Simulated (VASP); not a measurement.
Calculation: PBE GGA, VASP's PBE PAW potentials (set 64) (plane waves; VASP).

VASP ran on this input.

POSCAR:
```
BAs
1
    0.0000000000     2.3841353345     2.3841353345
    2.4082175096    -0.0240821751     2.4082175096
    2.4082175096     2.4082175096    -0.0240821751
B As
1 1
Direct
  0.0000000000   0.0000000000   0.0000000000
  0.2500000000   0.2500000000   0.2500000000
```

File KPOINTS:
```
Automatic mesh
0
Gamma
10 10 10
0 0 0
```

INCAR:
```
# general
SYSTEM   =  BAs
PREC     =  Accurate
ENCUT    =  600
LREAL    =  .FALSE.
LASPH    =  .TRUE.

# electronic loop
EDIFF    =  1E-7
NELM     =  100
ALGO     =  Normal
LMAXMIX  =  4

# smearing
ISMEAR   =  0
SIGMA    =  0.05

# functional
GGA      =  PE

# ions
IBRION   =  2
NSW      =  30
ISIF     =  2
EDIFFG   =  -0.01

# output
LWAVE    =  .FALSE.
LCHARG   =  .FALSE.
```

POTCAR, in this order: B As (PBE.64 set). Program: vasp_std.

Output

File OSZICAR:
```
       N       E                     dE             d eps       ncg     rms          rms(c)
DAV:   1     0.157511682052E+02    0.15751E+02   -0.42366E+03  2736   0.987E+02
DAV:   2    -0.115937348549E+02   -0.27345E+02   -0.26290E+02  4112   0.112E+02
DAV:   3    -0.120015903959E+02   -0.40786E+00   -0.40786E+00  3048   0.183E+01
DAV:   4    -0.120025272839E+02   -0.93689E-03   -0.93689E-03  4240   0.821E-01
DAV:   5    -0.120025282248E+02   -0.94093E-06   -0.94093E-06  3064   0.113E-02    0.477E+00
DAV:   6    -0.114684039207E+02    0.53412E+00   -0.17555E+00  2840   0.678E+00    0.236E+00
DAV:   7    -0.114150116544E+02    0.53392E-01   -0.18799E-01  3944   0.265E+00    0.940E-01
DAV:   8    -0.114084470255E+02    0.65646E-02   -0.21347E-02  2928   0.102E+00    0.112E-01
DAV:   9    -0.114087652107E+02   -0.31819E-03   -0.62238E-04  3624   0.200E-01    0.632E-02
DAV:  10    -0.114089496079E+02   -0.18440E-03   -0.29557E-04  3160   0.127E-01    0.158E-02
DAV:  11    -0.114089556728E+02   -0.60649E-05   -0.12057E-05  4296   0.274E-02    0.129E-02
DAV:  12    -0.114089554313E+02    0.24150E-06   -0.24165E-06  2864   0.112E-02    0.170E-03
DAV:  13    -0.114089554378E+02   -0.65099E-08   -0.65423E-08  2672   0.224E-03
   1 F= -.11408955E+02 E0= -.11408955E+02  d E =-.114090E+02
       N       E                     dE             d eps       ncg     rms          rms(c)
DAV:   1    -0.114092680005E+02   -0.31257E-03   -0.58788E-02  2776   0.195E+00    0.487E-02
DAV:   2    -0.114093443547E+02   -0.76354E-04   -0.99741E-04  4152   0.271E-01    0.241E-02
DAV:   3    -0.114093397188E+02    0.46359E-05   -0.16271E-05  3016   0.285E-02    0.770E-03
DAV:   4    -0.114093399493E+02   -0.23053E-06   -0.22140E-06  3864   0.118E-02    0.184E-03
DAV:   5    -0.114093399618E+02   -0.12444E-07   -0.26941E-07  2672   0.400E-03
   2 F= -.11409340E+02 E0= -.11409340E+02  d E =-.384524E-03
       N       E                     dE             d eps       ncg     rms          rms(c)
DAV:   1    -0.114094953833E+02   -0.15543E-03   -0.73382E-03  2776   0.688E-01    0.172E-02
DAV:   2    -0.114095049589E+02   -0.95755E-05   -0.12419E-04  4160   0.955E-02    0.852E-03
DAV:   3    -0.114095044599E+02    0.49896E-06   -0.20394E-06  3016   0.101E-02    0.272E-03
DAV:   4    -0.114095045292E+02   -0.69255E-07   -0.27329E-07  3368   0.416E-03
   3 F= -.11409505E+02 E0= -.11409505E+02  d E =-.549091E-03
```

**OUTCAR**
```
------------------------ aborting loop because EDIFF is reached ----------------------------------------
  FORCE on cell =-STRESS in cart. coord.  units (eV):
  Direction    XX          YY          ZZ          XY          YZ          ZX
  --------------------------------------------------------------------------------------
  Total       -0.0015164      0.0108282      0.0108282      0.0000000      0.5032743      0.0000000
  in kB       -0.0869843      0.6211424      0.6211424      0.0000000     28.8696586      0.0000000
  external PRESSURE =       0.3851002 kB  Pullay stress =       0.0000000 kB
  volume of cell :       27.93
      direct lattice vectors                 reciprocal lattice vectors
     0.000000000  2.384135334  2.384135334    -0.207622442  0.209719638  0.209719638
     2.408217510 -0.024082175  2.408217510     0.207622442 -0.205566774  0.205566774
     2.408217510  2.408217510 -0.024082175     0.207622442  0.205566774 -0.205566774
  FREE ENERGIE OF THE ION-ELECTRON SYSTEM (eV)
  ---------------------------------------------------
  free  energy   TOTEN  =       -11.4095045292 eV

  energy  without entropy=      -11.4095045292  energy(sigma->0) =      -11.40950453

 reached required accuracy - stopping structural energy minimisation
```
(Selected blocks of OUTCAR.)

File CONTCAR:
```
BAs
   1.00000000000000
     0.0000000000000000    2.3841353344999998    2.3841353344999998
     2.4082175096000000   -0.0240821751000000    2.4082175096000000
     2.4082175096000000    2.4082175096000000   -0.0240821751000000
  B               As
     1     1
Direct
     0.0008600968540634    0.9991399031459366    0.9991399031459366
     0.2491399031459366    0.2508600968540634    0.2508600968540634
```

The compound is BAs in the zinc blende structure. This cell was strained or had an atom moved on purpose. Symmetry was kept, so distortions that lower it aren't found.
